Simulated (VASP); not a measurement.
Method: PBE GGA, VASP's PBE PAW potentials (set 64) (plane waves; VASP 6.6.1).

VASP ran on this input.

**KPOINTS**
```
K-points
0
Gamma
 8 8 8
```

### INCAR
```
SYSTEM = Cu3Au
PREC = Accurate
ENCUT = 480
EDIFF = 1E-7
NELM = 100
ALGO = Normal
LREAL = .FALSE.
LASPH = .TRUE.
ISMEAR = 1
SIGMA = 0.1
GGA = PE
LMAXMIX = 6
LWAVE = .FALSE.
LCHARG = .FALSE.
ISIF = 2
```

File POSCAR:
```
Cu3Au
1
    3.7774966849     0.0000000000     0.0000000000
    0.0000000000     3.7586092015     0.0000000000
    0.0000000000     0.0000000000     3.7586092015
Cu Au
3 1
Direct
  0.0000000000   0.5000000000   0.5000000000
  0.5000000000   0.0000000000   0.5000000000
  0.5000000000   0.5000000000   0.0000000000
  0.0000000000   0.0000000000   0.0000000000
```

POTCAR, in this order: Cu Au (PBE.64 set). Program: vasp_std.

The resulting files:

File OSZICAR:
```
       N       E                     dE             d eps       ncg     rms          rms(c)
DAV:   1     0.349560405757E+03    0.34956E+03   -0.19698E+04  3996   0.255E+03
DAV:   2     0.163524695338E+02   -0.33321E+03   -0.32396E+03  3906   0.432E+02
DAV:   3    -0.161182956778E+02   -0.32471E+02   -0.30975E+02  5016   0.173E+02
DAV:   4    -0.171914001912E+02   -0.10731E+01   -0.10316E+01  5486   0.337E+01
DAV:   5    -0.172059095517E+02   -0.14509E-01   -0.14474E-01  5656   0.310E+00    0.154E+01
DAV:   6    -0.157335351839E+02    0.14724E+01   -0.26839E+01  4458   0.116E+02    0.743E+00
DAV:   7    -0.146057297168E+02    0.11278E+01   -0.69608E+00  4748   0.861E+01    0.483E+00
DAV:   8    -0.146004059604E+02    0.53238E-02   -0.46465E-01  5340   0.807E+00    0.325E+00
DAV:   9    -0.146068999788E+02   -0.64940E-02   -0.33530E-01  6010   0.140E+01    0.211E+00
DAV:  10    -0.145725414009E+02    0.34359E-01   -0.15779E-01  6258   0.111E+01    0.145E-01
DAV:  11    -0.145739527597E+02   -0.14114E-02   -0.16565E-02  5440   0.168E+00    0.341E-01
DAV:  12    -0.145735273363E+02    0.42542E-03   -0.14206E-03  5738   0.101E+00    0.661E-02
DAV:  13    -0.145735104741E+02    0.16862E-04   -0.33886E-04  5898   0.184E-01    0.100E-02
DAV:  14    -0.145735101869E+02    0.28721E-06   -0.13307E-05  4896   0.580E-02    0.454E-03
DAV:  15    -0.145735095121E+02    0.67481E-06   -0.41448E-07  3732   0.810E-03    0.501E-03
DAV:  16    -0.145735092270E+02    0.28517E-06   -0.58184E-07  4424   0.106E-02    0.682E-04
DAV:  17    -0.145735092093E+02    0.17697E-07   -0.11931E-07  2690   0.422E-03
   1 F= -.14573509E+02 E0= -.14573196E+02  d E =-.939416E-03
```

File OUTCAR:
```
------------------------ aborting loop because EDIFF is reached ----------------------------------------
  FORCE on cell =-STRESS in cart. coord.  units (eV):
  Direction    XX          YY          ZZ          XY          YZ          ZX
  --------------------------------------------------------------------------------------
  Total        0.6710064      0.7606832      0.7606832      0.0000000      0.0000000     -0.0000000
  in kB       20.1455359     22.8378897     22.8378897      0.0000000      0.0000000     -0.0000000
  external PRESSURE =      21.9404384 kB  Pullay stress =       0.0000000 kB
  volume of cell :       53.37
      direct lattice vectors                 reciprocal lattice vectors
     3.777496685  0.000000000  0.000000000     0.264725580  0.000000000  0.000000000
     0.000000000  3.758609202  0.000000000     0.000000000  0.266055859  0.000000000
     0.000000000  0.000000000  3.758609202     0.000000000  0.000000000  0.266055859
  FREE ENERGIE OF THE ION-ELECTRON SYSTEM (eV)
  ---------------------------------------------------
  free  energy   TOTEN  =       -14.5735092093 eV

  energy  without entropy=      -14.5725697929  energy(sigma->0) =      -14.57319607
```
(Selected blocks of OUTCAR.)

OUTCAR:
```
 val. band max:        8.1223080182   @ k =   0.1250   0.3750   0.3750

 cond. band min:       8.1688502573   @ k =   0.2500   0.2500   0.0000


 Fermi energy:         8.1605713008

 k-point     1 :       0.0000    0.0000    0.0000
  band No.  band energies     occupation
      1      -1.4361      2.00000
      2       1.8000      2.00000
      3       1.8022      2.00000
      4       2.6083      2.00000
      5       2.6127      2.00000
      6       2.6127      2.00000
      7       3.6148      2.00000
      8       5.0102      2.00000
      9       5.0294      2.00000
     10       5.0294      2.00000
     11       5.8460      2.00000
     12       5.8704      2.00000
     13       6.4374      2.00000
     14       6.4660      2.00000
     15       6.4691      2.00000
     16       6.5730      2.00000
     17       6.5730      2.00000
     18       6.5870      2.00000
     19       6.7077      2.00000
     20       6.7077      2.00000
     21       6.7209      2.00000
     22       9.3113     -0.00000
     23       9.4092     -0.00000
     24       9.4092     -0.00000
     25      13.9818      0.00000
     26      15.4821      0.00000

 k-point     2 :       0.1250    0.0000    0.0000
  band No.  band energies     occupation
      1      -1.2516      2.00000
      2       1.8675      2.00000
      3       1.8876      2.00000
      4       2.6445      2.00000
      5       2.6573      2.00000
      6       2.6573      2.00000
      7       3.6586      2.00000
      8       4.9630      2.00000
      9       5.0648      2.00000
     10       5.0648      2.00000
     11       5.7835      2.00000
     12       5.8916      2.00000
     13       6.2956      2.00000
     14       6.2956      2.00000
     15       6.3799      2.00000
     16       6.3878      2.00000
     17       6.4346      2.00000
     18       6.5501      2.00000
     19       6.5501      2.00000
     20       6.5872      2.00000
     21       6.7206      2.00000
     22       8.3138     -0.05236
...
```

Unless said otherwise, spin-orbit coupling is left out, though it shifts the bands of the heavy elements here.

The compound is Cu3Au in the L1_2 structure. This cell was strained or had an atom moved on purpose.
